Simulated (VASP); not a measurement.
Calculation: PBE GGA, VASP's PBE PAW potentials (set 64) (plane waves; VASP).

Input for VASP

**KPOINTS**
```
Automatic mesh
0
Gamma
12 12 12
0 0 0
```

**INCAR**
```
SYSTEM = Ge2Os
PREC = Accurate; ENCUT = 400; LREAL = .FALSE.
LASPH = .TRUE.
EDIFF = 1E-6; NELM = 100; ALGO = Normal
LMAXMIX = 6
ISMEAR = 1; SIGMA = 0.1
GGA = PE
ISIF = 2
LWAVE = .FALSE.; LCHARG = .FALSE.
```

File POSCAR:
```
Ge2Os
1
    0.0000000000     3.0825070000     3.0825070000
    3.0825070000     0.0000000000     3.0825070000
    3.0825070000     3.0825070000     0.0000000000
Os Ge
1 2
Direct
  0.0000000000   0.0000000000   0.0000000000
  0.2500000000   0.2500000000   0.2500000000
  0.7500000000   0.7500000000   0.7500000000
```

POTCAR, in this order: Os Ge_d (PBE.64 set). Program: vasp_std.

Output of the run:

**OUTCAR**
```
 ion  position               nearest neighbor table
   1  0.000  0.000  0.000-   3 2.67   3 2.67   3 2.67   2 2.67   3 2.67   2 2.67   2 2.67   2 2.67
  LATTYP: Found a face centered cubic cell.
 ALAT       =     6.1650140000
 Subroutine PRICEL returns:
 Original cell was already a primitive cell.
 Subroutine GETGRP returns: Found 48 space group operations
The static configuration has the point symmetry O_h .
The dynamic configuration has the point symmetry O_h .
 Subroutine INISYM returns: Found 48 space group operations
 Subroutine IBZKPT returns following result:
 Found     72 irreducible k-points:

 Following reciprocal coordinates:
            Coordinates               Weight
  0.000000  0.000000  0.000000      1.000000
  0.083333  0.000000  0.000000      8.000000
  0.166667  0.000000  0.000000      8.000000
  0.250000  0.000000  0.000000      8.000000
  0.333333  0.000000  0.000000      8.000000
  0.416667  0.000000  0.000000      8.000000
  0.500000  0.000000  0.000000      4.000000
  0.083333  0.083333  0.000000      6.000000
  0.166667  0.083333  0.000000     24.000000
  0.250000  0.083333  0.000000     24.000000
  0.333333  0.083333  0.000000     24.000000
  0.416667  0.083333  0.000000     24.000000
  0.500000  0.083333  0.000000     24.000000
 -0.416667  0.083333  0.000000     24.000000
 -0.333333  0.083333  0.000000     24.000000
 -0.250000  0.083333  0.000000     24.000000
 -0.166667  0.083333  0.000000     24.000000
 -0.083333  0.083333  0.000000     12.000000
  0.166667  0.166667  0.000000      6.000000
  0.250000  0.166667  0.000000     24.000000
  0.333333  0.166667  0.000000     24.000000
  0.416667  0.166667  0.000000     24.000000
  0.500000  0.166667  0.000000     24.000000
 -0.416667  0.166667  0.000000     24.000000
 -0.333333  0.166667  0.000000     24.000000
...
```

OSZICAR:
```
       N       E                     dE             d eps       ncg     rms          rms(c)
DAV:   1     0.257498827259E+03    0.25750E+03   -0.16159E+04  3562   0.361E+03
DAV:   2     0.204368106789E+02   -0.23706E+03   -0.23196E+03  3186   0.683E+02
DAV:   3    -0.183422934617E+02   -0.38779E+02   -0.38138E+02  3720   0.178E+02
DAV:   4    -0.198079244583E+02   -0.14656E+01   -0.14588E+01  3700   0.402E+01
DAV:   5    -0.198409975689E+02   -0.33073E-01   -0.33065E-01  4072   0.624E+00    0.101E+01
DAV:   6    -0.196286469070E+02    0.21235E+00   -0.15134E+00  4394   0.668E+00    0.372E+00
DAV:   7    -0.195345822654E+02    0.94065E-01   -0.52418E-01  4284   0.576E+00    0.368E+00
DAV:   8    -0.194938744472E+02    0.40708E-01   -0.10370E-01  3896   0.216E+00    0.178E-01
DAV:   9    -0.194945592696E+02   -0.68482E-03   -0.15111E-02  4390   0.183E+00    0.116E-01
DAV:  10    -0.194944542421E+02    0.10503E-03   -0.14946E-03  4124   0.350E-01    0.473E-02
DAV:  11    -0.194945452674E+02   -0.91025E-04   -0.24745E-04  3498   0.172E-01    0.203E-02
DAV:  12    -0.194945459138E+02   -0.64647E-06   -0.66727E-06  3646   0.264E-02
   1 F= -.19494546E+02 E0= -.19494544E+02  d E =-.656573E-05
```

**OUTCAR**
```
------------------------ aborting loop because EDIFF is reached ----------------------------------------
  FORCE on cell =-STRESS in cart. coord.  units (eV):
  Direction    XX          YY          ZZ          XY          YZ          ZX
  --------------------------------------------------------------------------------------
  Total       -4.0205151     -4.0205151     -4.0205151      0.0000000     -0.0000000      0.0000000
  in kB     -109.9638834   -109.9638834   -109.9638834      0.0000000     -0.0000000      0.0000000
  external PRESSURE =    -109.9638834 kB  Pullay stress =       0.0000000 kB
  volume of cell :       58.58
      direct lattice vectors                 reciprocal lattice vectors
     0.000000000  3.082507000  3.082507000    -0.162205633  0.162205633  0.162205633
     3.082507000  0.000000000  3.082507000     0.162205633 -0.162205633  0.162205633
     3.082507000  3.082507000  0.000000000     0.162205633  0.162205633 -0.162205633
 POSITION                                       TOTAL-FORCE (eV/Angst)
 -----------------------------------------------------------------------------------
      0.00000      0.00000      0.00000         0.000000      0.000000     -0.000000
      1.54125      1.54125      1.54125         0.000000      0.000000     -0.000000
      4.62376      4.62376      4.62376        -0.000000     -0.000000      0.000000
 -----------------------------------------------------------------------------------
    total drift:                                0.000000      0.000000      0.000000
  FREE ENERGIE OF THE ION-ELECTRON SYSTEM (eV)
  ---------------------------------------------------
  free  energy   TOTEN  =       -19.4945459138 eV

  energy  without entropy=      -19.4945393481  energy(sigma->0) =      -19.49454373
```
(Selected blocks of OUTCAR.)

**OUTCAR**
```
 val. band max:        5.6152508894   @ k =  -0.4167   0.3333   0.0833

 cond. band min:       5.6461617050   @ k =  -0.4167   0.2500   0.0000


 Fermi energy:         5.6310491482

 k-point     1 :       0.0000    0.0000    0.0000
  band No.  band energies     occupation
      1     -18.8662      2.00000
      2     -18.8662      2.00000
      3     -18.8392      2.00000
      4     -18.8392      2.00000
      5     -18.8392      2.00000
      6     -18.7990      2.00000
      7     -18.7990      2.00000
      8     -18.7990      2.00000
      9     -18.7567      2.00000
     10     -18.7567      2.00000
     11      -6.0699      2.00000
     12       1.4969      2.00000
     13       1.5741      2.00000
     14       1.5741      2.00000
     15       1.5741      2.00000
     16       4.3280      2.00000
     17       4.3280      2.00000
     18       9.1826      0.00000
     19       9.1826      0.00000
     20       9.1826      0.00000
     21      10.5761      0.00000
     22      10.5761      0.00000

 k-point     2 :       0.0833    0.0000    0.0000
  band No.  band energies     occupation
      1     -18.8641      2.00000
      2     -18.8641      2.00000
      3     -18.8389      2.00000
      4     -18.8385      2.00000
      5     -18.8385      2.00000
      6     -18.7995      2.00000
      7     -18.7995      2.00000
      8     -18.7992      2.00000
      9     -18.7585      2.00000
     10     -18.7585      2.00000
     11      -5.9863      2.00000
     12       0.5707      2.00000
     13       1.6208      2.00000
     14       1.6208      2.00000
     15       2.5791      2.00000
     16       4.2810      2.00000
     17       4.2810      2.00000
     18       8.2966      0.00000
     19       8.9354      0.00000
     20       8.9354      0.00000
     21       9.8327      0.00000
     22      10.2704      0.00000

 k-point     3 :       0.1667    0.0000    0.0000
  band No.  band energies     occupation
      1     -18.8588      2.00000
...
```

Unless said otherwise, spin-orbit coupling is left out, though it shifts the bands of the heavy elements here.

The structure was generated: Ge2Os was put into the fluorite type (Fm-3m), which need not be its known phase. The cell was not relaxed at this level. The result is a metal: band 18 crosses the Fermi energy, so the "val. band max" and "cond. band min" in OUTCAR are only the mesh levels next to the Fermi energy, and the space between them is no band gap. The run is one of a series of settings (KPOINTS 12×12×12 Γ-centred mesh against the base run), some of them coarse on purpose.
